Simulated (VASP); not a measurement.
Here is the system:

```xyz
2
Lattice="0.0000 3.1041 3.1041 3.1041 0.0000 3.1041 3.1041 3.1041 0.0000" Properties=species:S:1:pos:R:3 pbc="T T T"
Hg     0.0000     0.0000     0.0000
Se     1.5520     1.5520     1.5520
```

Calculation: PW91 GGA, VASP's PBE PAW potentials (set 64) (plane waves; VASP). Numerical set-up: 520 eV cut-off, 10×10×10 Γ-centred mesh, first-order Methfessel-Paxton smearing of 0.10 eV, potentials Hg Se.

Unless said otherwise, spin-orbit coupling is left out, though it shifts the bands of the heavy elements here.

Task: What does the run give for the energy per atom (σ→0), pressure, band gap (on the k-mesh) with the smallest direct gap where there is one?

Result: 
| Property | Result |
|---|---|
| band gap (on the k-mesh) | none (metal, semimetal or under 0.01 eV) |
| energy per atom (σ→0) | -199.9 kJ/mol of atoms |
| pressure | 1.41 GPa |

Only differences to runs with the same potentials and settings are physical.

The compound is HgSe in the zinc blende structure. This cell is one point of a volume scan, at 0.97 of the reference volume.
